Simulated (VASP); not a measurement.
Level of theory: PBE GGA, VASP's PBE PAW potentials (set 64) (plane waves; VASP).

Input for VASP

### INCAR
```
SYSTEM = Rh(210) slab
PREC = Normal; ENCUT = 400; LREAL = .FALSE.
LASPH = .TRUE.
EDIFF = 1E-5; NELM = 100; NELMIN = 4
ALGO = Normal; LMAXMIX = 4
ISMEAR = 1; SIGMA = 0.1
GGA = PE
IBRION = 2; NSW = 120; ISIF = 2
EDIFFG = -0.03
LWAVE = .TRUE.; LCHARG = .FALSE.
DIPOL = 0.5 0.5 0.5
LDIPOL = .TRUE.; IDIPOL = 3
```

### KPOINTS
```
Automatic mesh
0
Gamma
8 8 1
0 0 0
```

**POSCAR**
```
Rh(210) slab
1.0
  4.6904837605   0.0000000000   0.0000000000
  3.1269888377   3.4960802843   0.0000000000
  0.0000000000   0.0000000000  25.3938216909
Rh
12
Cart
  2.7419630555   1.2262432466   8.1124829706
  5.0774358773   2.2706985209   8.8803166909
  7.4495671625   3.3315479595   9.6239506909
  1.9354479990   0.8655587219  10.5669609248
  4.2718531780   1.9104309590  11.4234385904
  6.6375758390   2.9684143737  12.2616429254
  1.1798967592   0.5276659106  13.1321787655
  3.5456194202   1.5856493253  13.9703831005
  5.8820245992   2.6305215624  14.8268607661
  0.3679054357   0.1645323248  15.7698710000
  2.7400367209   1.2253817634  16.5135050000
  5.0755095427   2.2698370377  17.2813387203
```

POTCAR, in this order: Rh_pv (PBE.64 set). Program: vasp_std.

Output of the run:

File OUTCAR:
```
 ion  position               nearest neighbor table
   1  0.351  0.351  0.319-   3 2.59   3 2.59   4 2.61   2 2.67   2 2.69   2 2.69
   2  0.649  0.649  0.350-   3 2.66   3 2.66   1 2.67   4 2.69   4 2.69   1 2.69   1 2.69   5 2.69
                             3 2.70
   3  0.953  0.953  0.379-   1 2.59   1 2.59   2 2.66   2 2.66   4 2.69   2 2.70   5 2.75   5 2.75
                             4 2.77   4 2.77   6 2.78
   4  0.248  0.248  0.416-   1 2.61   2 2.69   2 2.69   3 2.69   7 2.70   5 2.70   6 2.70   6 2.70
                             5 2.71   5 2.71   3 2.77   3 2.77
   5  0.546  0.546  0.450-   8 2.67   6 2.69   6 2.69   2 2.69   4 2.70   4 2.71   4 2.71   7 2.72
                             7 2.72   6 2.72   3 2.75   3 2.75
   6  0.849  0.849  0.483-   5 2.69   5 2.69   9 2.70   4 2.70   4 2.70   7 2.70   7 2.70   8 2.72
                             8 2.72   5 2.72   7 2.73   3 2.78
   7  0.151  0.151  0.517-   8 2.69   8 2.69   4 2.70   9 2.70   9 2.70   6 2.70   6 2.70   5 2.72
                             5 2.72   8 2.72   6 2.73  10 2.78
   8  0.454  0.454  0.550-   5 2.67   7 2.69   7 2.69  11 2.69   9 2.70   9 2.71   9 2.71   6 2.72
                             6 2.72   7 2.72  10 2.75  10 2.75
   9  0.752  0.752  0.584-  12 2.61  11 2.69  11 2.69  10 2.69   6 2.70   8 2.70   7 2.70   7 2.70
                             8 2.71   8 2.71  10 2.77  10 2.77
  10  0.047  0.047  0.621-  12 2.59  12 2.59  11 2.66  11 2.66   9 2.69  11 2.70   8 2.75   8 2.75
                             9 2.77   9 2.77   7 2.78
  11  0.351  0.351  0.650-  10 2.66  10 2.66  12 2.67   9 2.69   9 2.69  12 2.69  12 2.69   8 2.69
                            10 2.70
  12  0.649  0.649  0.681-  10 2.59  10 2.59   9 2.61  11 2.67  11 2.69  11 2.69
  LATTYP: Found a base centered orthorhombic cell.
 ALAT       =     3.8297641870
 B/A-ratio  =     2.2360677723
 C/A-ratio  =     6.6306488993
 Subroutine PRICEL returns:
 Original cell was already a primitive cell.
 Subroutine GETGRP returns: Found  4 space group operations
The static configuration has the point symmetry C_2h.
The dynamic configuration has the point symmetry C_2h.
 Subroutine INISYM returns: Found  4 space group operations
 Subroutine IBZKPT returns following result:
 Found     21 irreducible k-points:

 Following reciprocal coordinates:
            Coordinates               Weight
  0.000000  0.000000  0.000000      1.000000
  0.125000  0.000000  0.000000      4.000000
  0.250000  0.000000  0.000000      4.000000
  0.375000  0.000000  0.000000      4.000000
  0.500000  0.000000  0.000000      2.000000
  0.125000  0.125000  0.000000      2.000000
  0.250000  0.125000  0.000000      4.000000
  0.375000  0.125000  0.000000      4.000000
  0.500000  0.125000  0.000000      4.000000
 -0.375000  0.125000  0.000000      4.000000
 -0.250000  0.125000  0.000000      4.000000
 -0.125000  0.125000  0.000000      2.000000
  0.250000  0.250000  0.000000      2.000000
  0.375000  0.250000  0.000000      4.000000
  0.500000  0.250000  0.000000      4.000000
 -0.375000  0.250000  0.000000      4.000000
 -0.250000  0.250000  0.000000      2.000000
  0.375000  0.375000  0.000000      2.000000
  0.500000  0.375000  0.000000      4.000000
 -0.375000  0.375000  0.000000      2.000000
  0.500000  0.500000  0.000000      1.000000
   k-points           NKPTS =     21   k-points in BZ     NKDIM =     21   number of bands    NBANDS=    108
   number of dos      NEDOS =    301   number of ions     NIONS =     12
   total plane-waves  NPLWV =  72576
   dimension x,y,z NGX =    24 NGY =   24 NGZ =  126
   dimension x,y,z NGXF=    48 NGYF=   48 NGZF=  252
   ions per type =              12
   PREC   = normal    normal or accurate (medium, high low for compatibility)
   ISTART =      0    job   : 0-new  1-cont  2-samecut
   ICHARG =      2    charge: 1-file 2-atom 10-const
   ISPIN  =      1    spin polarized calculation?
   LNONCOLLINEAR =      F non collinear calculations
   LSORBIT =      F    spin-orbit coupling
   INIWAV =      1    electr: 0-lowe 1-rand  2-diag
   ENCUT  =  400.0 eV  29.40 Ry    5.42 a.u.   7.65  7.65 41.41*2*pi/ulx,y,z
   NELM   =    100;   NELMIN=  4; NELMDL= -5     # of ELM steps
   EDIFF  = 0.1E-04   stopping-criterion for ELM
...
```

OSZICAR:
```
       N       E                     dE             d eps       ncg     rms          rms(c)
DAV:   1     0.171238949149E+04    0.17124E+04   -0.10466E+05  5856   0.136E+03
DAV:   2    -0.339038792043E+02   -0.17463E+04   -0.16926E+04  4996   0.447E+02
DAV:   3    -0.863791809846E+02   -0.52475E+02   -0.49505E+02  4936   0.807E+01
DAV:   4    -0.875980713948E+02   -0.12189E+01   -0.12060E+01  5132   0.115E+01
DAV:   5    -0.876398217836E+02   -0.41750E-01   -0.41739E-01  5528   0.192E+00    0.305E+01
DAV:   6    -0.841381213609E+02    0.35017E+01   -0.21849E+01  4824   0.212E+01    0.173E+01
DAV:   7    -0.124928428034E+03   -0.40790E+02   -0.68617E+01  5076   0.708E+01    0.595E+01
DAV:   8    -0.890634813486E+02    0.35865E+02   -0.35427E+01  5280   0.205E+01    0.283E+01
DAV:   9    -0.834010422800E+02    0.56624E+01   -0.14202E+01  4968   0.188E+01    0.147E+01
DAV:  10    -0.827521042054E+02    0.64894E+00   -0.76439E+00  5000   0.164E+01    0.942E+00
DAV:  11    -0.819946527122E+02    0.75745E+00   -0.15153E+00  4708   0.884E+00    0.288E+00
DAV:  12    -0.819971550758E+02   -0.25024E-02   -0.45019E-01  4928   0.506E+00    0.306E+00
DAV:  13    -0.819805650164E+02    0.16590E-01   -0.13030E-01  4756   0.323E+00    0.264E+00
DAV:  14    -0.819306931405E+02    0.49872E-01   -0.10561E-01  4932   0.218E+00    0.861E-01
DAV:  15    -0.819337320033E+02   -0.30389E-02   -0.33307E-02  4708   0.154E+00    0.963E-01
DAV:  16    -0.819251333113E+02    0.85987E-02   -0.14079E-02  4720   0.104E+00    0.287E-01
DAV:  17    -0.819247029301E+02    0.43038E-03   -0.16196E-03  5156   0.218E-01    0.178E-01
DAV:  18    -0.819245376535E+02    0.16528E-03   -0.93506E-04  5016   0.197E-01    0.803E-02
DAV:  19    -0.819245664836E+02   -0.28830E-04   -0.26275E-04  4776   0.870E-02    0.563E-02
DAV:  20    -0.819247253657E+02   -0.15888E-03   -0.69313E-05  3992   0.294E-02    0.494E-02
DAV:  21    -0.819249321233E+02   -0.20676E-03   -0.60969E-05  3360   0.411E-02    0.144E-02
DAV:  22    -0.819250827133E+02   -0.15059E-03   -0.27849E-05  3148   0.191E-02    0.187E-02
DAV:  23    -0.819251341583E+02   -0.51445E-04   -0.57863E-06  2908   0.132E-02    0.741E-03
DAV:  24    -0.819251817928E+02   -0.47634E-04   -0.50162E-06  2896   0.906E-03    0.324E-03
DAV:  25    -0.819252065918E+02   -0.24799E-04   -0.31662E-06  2924   0.485E-03    0.465E-03
DAV:  26    -0.819252235719E+02   -0.16980E-04   -0.69107E-07  2688   0.391E-03    0.161E-03
DAV:  27    -0.819252549499E+02   -0.31378E-04   -0.12840E-06  2684   0.266E-03    0.871E-04
DAV:  28    -0.819252604361E+02   -0.54862E-05   -0.32062E-07  2700   0.143E-03
   1 F= -.81925260E+02 E0= -.81927006E+02  d E =-.819253E+02
       N       E                     dE             d eps       ncg     rms          rms(c)
DAV:   1    -0.819091453476E+02    0.16110E-01   -0.19685E+00  5488   0.115E+01    0.294E-01
DAV:   2    -0.819304403876E+02   -0.21295E-01   -0.21478E-01  4552   0.221E+00    0.386E-01
DAV:   3    -0.819331885901E+02   -0.27482E-02   -0.16667E-02  5096   0.834E-01    0.643E-01
DAV:   4    -0.819294781433E+02    0.37104E-02   -0.74381E-03  5028   0.543E-01    0.126E-01
DAV:   5    -0.819294509899E+02    0.27153E-04   -0.61343E-04  5000   0.187E-01    0.113E-01
DAV:   6    -0.819293528823E+02    0.98108E-04   -0.35852E-04  4628   0.135E-01    0.562E-02
DAV:   7    -0.819293658481E+02   -0.12966E-04   -0.12966E-04  4184   0.982E-02    0.582E-02
DAV:   8    -0.819293388656E+02    0.26982E-04   -0.55617E-05  3680   0.636E-02    0.148E-02
DAV:   9    -0.819293403308E+02   -0.14652E-05   -0.12492E-05  2460   0.317E-02
   2 F= -.81929340E+02 E0= -.81931183E+02  d E =-.407989E-02
       N       E                     dE             d eps       ncg     rms          rms(c)
DAV:   1    -0.819067957300E+02    0.22543E-01   -0.23374E+00  5476   0.125E+01    0.321E-01
DAV:   2    -0.819320764658E+02   -0.25281E-01   -0.25517E-01  4576   0.241E+00    0.420E-01
DAV:   3    -0.819353311003E+02   -0.32546E-02   -0.19717E-02  5088   0.911E-01    0.699E-01
DAV:   4    -0.819309470950E+02    0.43840E-02   -0.88235E-03  5016   0.590E-01    0.139E-01
DAV:   5    -0.819309187761E+02    0.28319E-04   -0.76236E-04  5084   0.204E-01    0.126E-01
DAV:   6    -0.819307973468E+02    0.12143E-03   -0.43639E-04  4660   0.149E-01    0.626E-02
DAV:   7    -0.819308123878E+02   -0.15041E-04   -0.16346E-04  4524   0.112E-01    0.647E-02
DAV:   8    -0.819307797129E+02    0.32675E-04   -0.64429E-05  3940   0.691E-02    0.168E-02
DAV:   9    -0.819307808542E+02   -0.11413E-05   -0.14850E-05  2496   0.347E-02
   3 F= -.81930781E+02 E0= -.81932731E+02  d E =-.552042E-02
       N       E                     dE             d eps       ncg     rms          rms(c)
DAV:   1    -0.819184721480E+02    0.12308E-01   -0.14016E+00  5576   0.993E+00    0.268E-01
DAV:   2    -0.819337907083E+02   -0.15319E-01   -0.15088E-01  4588   0.188E+00    0.425E-01
DAV:   3    -0.819356051272E+02   -0.18144E-02   -0.15546E-02  5104   0.822E-01    0.574E-01
DAV:   4    -0.819326263666E+02    0.29788E-02   -0.53136E-03  5020   0.450E-01    0.113E-01
DAV:   5    -0.819326289293E+02   -0.25627E-05   -0.56093E-04  4820   0.185E-01    0.109E-01
DAV:   6    -0.819325717191E+02    0.57210E-04   -0.22047E-04  4684   0.113E-01    0.643E-02
DAV:   7    -0.819325827153E+02   -0.10996E-04   -0.90191E-05  4104   0.875E-02    0.612E-02
DAV:   8    -0.819325536284E+02    0.29087E-04   -0.51482E-05  3728   0.622E-02    0.157E-02
DAV:   9    -0.819325546433E+02   -0.10149E-05   -0.86809E-06  2484   0.223E-02
   4 F= -.81932555E+02 E0= -.81934482E+02  d E =-.177379E-02
       N       E                     dE             d eps       ncg     rms          rms(c)
DAV:   1    -0.819099980608E+02    0.22556E-01   -0.23240E+00  5560   0.128E+01    0.347E-01
DAV:   2    -0.819355989306E+02   -0.25601E-01   -0.25061E-01  4588   0.243E+00    0.567E-01
DAV:   3    -0.819384122982E+02   -0.28134E-02   -0.26428E-02  5108   0.108E+00    0.739E-01
DAV:   4    -0.819334913924E+02    0.49209E-02   -0.87351E-03  5040   0.571E-01    0.146E-01
DAV:   5    -0.819334937611E+02   -0.23688E-05   -0.94962E-04  4796   0.236E-01    0.142E-01
DAV:   6    -0.819333896491E+02    0.10411E-03   -0.36498E-04  4712   0.146E-01    0.842E-02
DAV:   7    -0.819334095563E+02   -0.19907E-04   -0.16010E-04  4760   0.118E-01    0.827E-02
DAV:   8    -0.819333566922E+02    0.52864E-04   -0.89215E-05  4064   0.800E-02    0.216E-02
DAV:   9    -0.819333576479E+02   -0.95573E-06   -0.14309E-05  2544   0.293E-02
   5 F= -.81933358E+02 E0= -.81935248E+02  d E =-.257679E-02
       N       E                     dE             d eps       ncg     rms          rms(c)
DAV:   1    -0.819239456333E+02    0.94111E-02   -0.10525E+00  5436   0.810E+00    0.253E-01
DAV:   2    -0.819390261356E+02   -0.15081E-01   -0.11893E-01  4580   0.165E+00    0.782E-01
DAV:   3    -0.819352809081E+02    0.37452E-02   -0.19252E-02  4952   0.883E-01    0.361E-01
DAV:   4    -0.819343318531E+02    0.94906E-03   -0.32084E-03  4860   0.415E-01    0.166E-01
DAV:   5    -0.819341003086E+02    0.23154E-03   -0.60679E-04  4832   0.218E-01    0.831E-02
DAV:   6    -0.819341321250E+02   -0.31816E-04   -0.24929E-04  4636   0.120E-01    0.820E-02
DAV:   7    -0.819340848092E+02    0.47316E-04   -0.14073E-04  4612   0.111E-01    0.388E-02
DAV:   8    -0.819340802763E+02    0.45329E-05   -0.30201E-05  2824   0.414E-02
   6 F= -.81934080E+02 E0= -.81936010E+02  d E =-.722628E-03
```

OUTCAR:
```
------------------------ aborting loop because EDIFF is reached ----------------------------------------
  FORCE on cell =-STRESS in cart. coord.  units (eV):
  Direction    XX          YY          ZZ          XY          YZ          ZX
  --------------------------------------------------------------------------------------
  Total       -6.1877939     -5.4620196     -1.5574597     -0.4057199     -0.0803061     -0.1795688
  in kB      -23.8078032    -21.0153554     -5.9923932     -1.5610247     -0.3089813     -0.6908988
  external PRESSURE =     -16.9385173 kB  Pullay stress =       0.0000000 kB
  volume of cell :      416.42
      direct lattice vectors                 reciprocal lattice vectors
     4.690483761  0.000000000  0.000000000     0.213197625 -0.190689727  0.000000000
     3.126988838  3.496080284  0.000000000     0.000000000  0.286034621  0.000000000
     0.000000000  0.000000000 25.393821691     0.000000000  0.000000000  0.039379657
 POSITION                                       TOTAL-FORCE (eV/Angst)
 -----------------------------------------------------------------------------------
      2.73927      1.22504      8.13041         0.015359      0.006869      0.020562
      5.08772      2.27530      8.90617         0.004031      0.001803     -0.006574
      7.44640      3.33013      9.64818         0.001780      0.000796     -0.005737
      1.93907      0.86718     10.57911         0.003549      0.001587      0.001690
      4.27372      1.91127     11.43152        -0.001630     -0.000729     -0.000758
      6.64020      2.96959     12.26162        -0.001884     -0.000842     -0.006877
      1.17727      0.52649     13.13220         0.001884      0.000842      0.006877
      3.54375      1.58481     13.96230         0.001630      0.000729      0.000758
      5.87841      2.62890     14.81471        -0.003549     -0.001587     -0.001690
      0.37108      0.16595     15.74565        -0.001780     -0.000796      0.005737
      2.72975      1.22078     16.48765        -0.004031     -0.001803      0.006574
      5.07820      2.27104     17.26341        -0.015359     -0.006869     -0.020562
 -----------------------------------------------------------------------------------
    total drift:                                0.000000      0.000000     -0.000000
  FREE ENERGIE OF THE ION-ELECTRON SYSTEM (eV)
  ---------------------------------------------------
  free  energy   TOTEN  =       -81.9340802763 eV

  energy  without entropy=      -81.9398695077  energy(sigma->0) =      -81.93601002

 reached required accuracy - stopping structural energy minimisation
```
(Selected blocks of OUTCAR.)

### CONTCAR
```
Rh(210) slab
   1.00000000000000
     4.6904837605000003    0.0000000000000000    0.0000000000000000
     3.1269888376999999    3.4960802843000001    0.0000000000000000
     0.0000000000000000    0.0000000000000000   25.3938216909000012
  Rh
    12
Direct
     0.3504034680585995    0.3504034680585995    0.3201726678237636
     0.6508145082653878    0.6508145082653878    0.3507219753520597
     0.9525323115273585    0.9525323115273585    0.3799418324234023
     0.2480427689568101    0.2480427689568101    0.4166018217399102
     0.5466881420984685    0.5466881420984685    0.4501693891843536
     0.8494052622456664    0.8494052622456664    0.4828584888775818
     0.1505947377543337    0.1505947377543337    0.5171415111224184
     0.4533118579015314    0.4533118579015314    0.5498306108156535
     0.7519572310431900    0.7519572310431900    0.5833981782600899
     0.0474676884726415    0.0474676884726415    0.6200581675765978
     0.3491854917346122    0.3491854917346122    0.6492780246479403
     0.6495965319414004    0.6495965319414004    0.6798273321762365
```

The cell is a thin slab with vacuum, built from Rh (fcc): (210) face.
